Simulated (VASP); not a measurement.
These are r2SCAN+rVV10, VASP's PBE PAW potentials (set 64) (plane waves; VASP) values and carry that method's errors.

A VASP calculation is set up with these files.

### POSCAR
```
BN
1
    1.2510344648    -2.1668556431     0.0000000000
    1.2510344648     2.1668556431     0.0000000000
    0.0000000000     0.0000000000     6.4551491953
B N
2 2
Direct
  0.3333330000   0.6666670000   0.2500000000
  0.6666670000   0.3333330000   0.7500000000
  0.6666670000   0.3333330000   0.2500000000
  0.3333330000   0.6666670000   0.7500000000
```

### KPOINTS
```
K-points
0
G
  11 11 4
0 0 0
```

**KPOINTS_OPT**
```
k-points along high-symmetry lines
6
Line-mode
Reciprocal
  0.000000   0.000000   0.000000 ! GAMMA
 -0.000000   0.500000   0.000000 ! M

 -0.000000   0.500000   0.000000 ! M
 -0.333333   0.666667   0.000000 ! K

 -0.333333   0.666667   0.000000 ! K
  0.000000   0.000000   0.000000 ! GAMMA

  0.000000   0.000000   0.000000 ! GAMMA
  0.000000   0.000000   0.500000 ! A

  0.000000   0.000000   0.500000 ! A
 -0.000000   0.500000   0.500000 ! L

 -0.000000   0.500000   0.500000 ! L
 -0.333333   0.666667   0.500000 ! H

 -0.333333   0.666667   0.500000 ! H
  0.000000   0.000000   0.500000 ! A

 -0.000000   0.500000   0.500000 ! L
 -0.000000   0.500000   0.000000 ! M

 -0.333333   0.666667   0.500000 ! H
 -0.333333   0.666667   0.000000 ! K
```

**INCAR**
```
# general
SYSTEM   = BN
PREC     = Accurate
ENCUT    = 520
LREAL    = .FALSE.
LASPH    = .TRUE.

# electronic loop
EDIFF    = 1E-7
NELM     = 100
ALGO     = Normal
LMIXTAU  = .TRUE.

# smearing
ISMEAR   = -5

# functional
METAGGA  = R2SCAN
LUSE_VDW = .TRUE.
BPARAM   = 11.95
CPARAM   = 0.0093

# ions
ISIF     = 2

# output
LWAVE    = .FALSE.
LCHARG   = .FALSE.
LORBIT   = 11
NEDOS    = 601

# other
LEFG     = .TRUE.
```

POTCAR, in this order: B N (PBE.64 set). Program: vasp_std.

The resulting files:

File OSZICAR:
```
       N       E                     dE             d eps       ncg     rms          rms(c)
DAV:   1     0.560822657500E+02    0.56082E+02   -0.85505E+03  1160   0.127E+03
DAV:   2    -0.420970599860E+02   -0.98179E+02   -0.89047E+02  1660   0.271E+02
DAV:   3    -0.462198902160E+02   -0.41228E+01   -0.40969E+01  1456   0.590E+01
DAV:   4    -0.462611087845E+02   -0.41219E-01   -0.41184E-01  1424   0.630E+00
DAV:   5    -0.462617004990E+02   -0.59171E-03   -0.59166E-03  1444   0.738E-01    0.109E+01
DAV:   6    -0.400327800113E+02    0.62289E+01   -0.62501E+00  1328   0.206E+01    0.575E+00
DAV:   7    -0.377424349551E+02    0.22903E+01   -0.59504E-01  1452   0.853E+00    0.291E+00
DAV:   8    -0.399904523616E+02   -0.22480E+01   -0.17156E+00  1236   0.114E+01    0.193E+00
DAV:   9    -0.385201128775E+02    0.14703E+01   -0.54368E-01  1156   0.841E+00    0.264E-01
DAV:  10    -0.382408505445E+02    0.27926E+00   -0.88398E-02  1236   0.334E+00    0.164E-01
DAV:  11    -0.381774352219E+02    0.63415E-01   -0.24232E-02  1200   0.187E+00    0.154E-01
DAV:  12    -0.382053829907E+02   -0.27948E-01   -0.18724E-02  1172   0.168E+00    0.122E-01
DAV:  13    -0.382176759738E+02   -0.12293E-01   -0.75217E-03  1392   0.105E+00    0.827E-02
DAV:  14    -0.382436202312E+02   -0.25944E-01   -0.48038E-03  1184   0.949E-01    0.180E-02
DAV:  15    -0.382446513599E+02   -0.10311E-02   -0.52570E-04  1276   0.314E-01    0.450E-03
DAV:  16    -0.382446953406E+02   -0.43981E-04   -0.89947E-06  1472   0.358E-02    0.323E-03
DAV:  17    -0.382447028572E+02   -0.75167E-05   -0.34625E-06  1300   0.220E-02    0.433E-03
DAV:  18    -0.382447136024E+02   -0.10745E-04   -0.37207E-06  1296   0.227E-02    0.195E-03
DAV:  19    -0.382447116303E+02    0.19721E-05   -0.13083E-07  1264   0.443E-03    0.712E-04
DAV:  20    -0.382447128639E+02   -0.12336E-05   -0.24666E-08   896   0.216E-03    0.449E-04
DAV:  21    -0.382447122293E+02    0.63464E-06   -0.51563E-08   904   0.289E-03    0.110E-04
DAV:  22    -0.382447129762E+02   -0.74691E-06   -0.82233E-09   728   0.106E-03    0.470E-05
DAV:  23    -0.382447129401E+02    0.36025E-07   -0.12345E-09   696   0.419E-04
   1 F= -.38244713E+02 E0= -.38244713E+02  d E =0.000000E+00
       N       E                     dE             ncg
       N       E                     dE             ncg
```

**OUTCAR**
```
------------------------ aborting loop because EDIFF is reached ----------------------------------------
  FORCE on cell =-STRESS in cart. coord.  units (eV):
  Direction    XX          YY          ZZ          XY          YZ          ZX
  --------------------------------------------------------------------------------------
  Total        0.0314776      0.0314776      0.0176818     -0.0000000      0.0000000      0.0000000
  in kB        1.4410429      1.4410435      0.8094728     -0.0000000      0.0000000      0.0000000
  external PRESSURE =       1.2305197 kB  Pullay stress =       0.0000000 kB
  volume of cell :       35.00
      direct lattice vectors                 reciprocal lattice vectors
     1.251034465 -2.166855643  0.000000000     0.399669245 -0.230749105  0.000000000
     1.251034465  2.166855643  0.000000000     0.399669245  0.230749105  0.000000000
     0.000000000  0.000000000  6.455149195     0.000000000  0.000000000  0.154915087
  FREE ENERGIE OF THE ION-ELECTRON SYSTEM (eV)
  ---------------------------------------------------
  free  energy   TOTEN  =       -38.2447129401 eV

  energy  without entropy=      -38.2447129401  energy(sigma->0) =      -38.24471294

 total charge

# of ion       s       p       d       tot
------------------------------------------
    1        0.745   1.403   0.000   2.148
    2        0.745   1.403   0.000   2.148
    3        1.238   2.824   0.000   4.062
    4        1.238   2.824   0.000   4.062
--------------------------------------------------
tot          3.966   8.454   0.000  12.420

 Electric field gradients after diagonalization (V/A^2)
 (convention: |V_zz| > |V_xx| > |V_yy|)
----------------------------------------------------------------------
 ion       V_xx      V_yy      V_zz     asymmetry (V_yy - V_xx)/ V_zz
----------------------------------------------------------------------
   1     -18.845   -18.845    37.690       0.000
   2     -18.845   -18.845    37.690       0.000
   3      -0.656    -0.655     1.311       0.001
   4      -0.656    -0.655     1.311       0.001
```
(Selected blocks of OUTCAR.)

File OUTCAR:
```
 val. band max:        2.2813371917   @ k =   0.3636   0.2727   0.0000

 cond. band min:       7.1588694285   @ k =   0.4545   0.0909   0.0000


 Fermi energy:         2.2940294449

 k-point     1 :       0.0000    0.0000    0.0000
  band No.  band energies     occupation
      1     -16.5933      2.00000
      2     -16.2299      2.00000
      3      -4.2959      2.00000
      4      -1.7678      2.00000
      5       0.8996      2.00000
      6       0.8997      2.00000
      7       0.9515      2.00000
      8       0.9516      2.00000
      9       7.9930      0.00000
     10      13.6600      0.00000
     11      14.5454      0.00000
     12      14.5455      0.00000

 k-point     2 :       0.0909    0.0000    0.0000
  band No.  band energies     occupation
      1     -16.4239      2.00000
      2     -16.0670      2.00000
      3      -4.0638      2.00000
      4      -1.5614      2.00000
      5       0.2042      2.00000
      6       0.2533      2.00000
      7       0.5782      2.00000
      8       0.6369      2.00000
      9       8.2971      0.00000
     10      13.5174      0.00000
     11      14.3669      0.00000
     12      14.6376      0.00000

 k-point     3 :       0.1818    0.0000    0.0000
  band No.  band energies     occupation
      1     -15.9273      2.00000
      2     -15.5904      2.00000
      3      -3.3777      2.00000
      4      -1.5123      2.00000
      5      -1.4481      2.00000
      6      -0.9591      2.00000
      7      -0.1770      2.00000
      8      -0.1066      2.00000
      9       9.0795      0.00000
     10      12.9248      0.00000
     11      13.9077      0.00000
     12      14.1265      0.00000

 k-point     4 :       0.2727    0.0000    0.0000
  band No.  band energies     occupation
      1     -15.1469      2.00000
      2     -14.8464      2.00000
      3      -3.6057      2.00000
      4      -3.5117      2.00000
      5      -2.2771      2.00000
      6      -1.0031      2.00000
...
```

The path is coarsely sampled, so an indirect gap can come out somewhat too large.

The compound is BN in the hex structure. It was relaxed first.
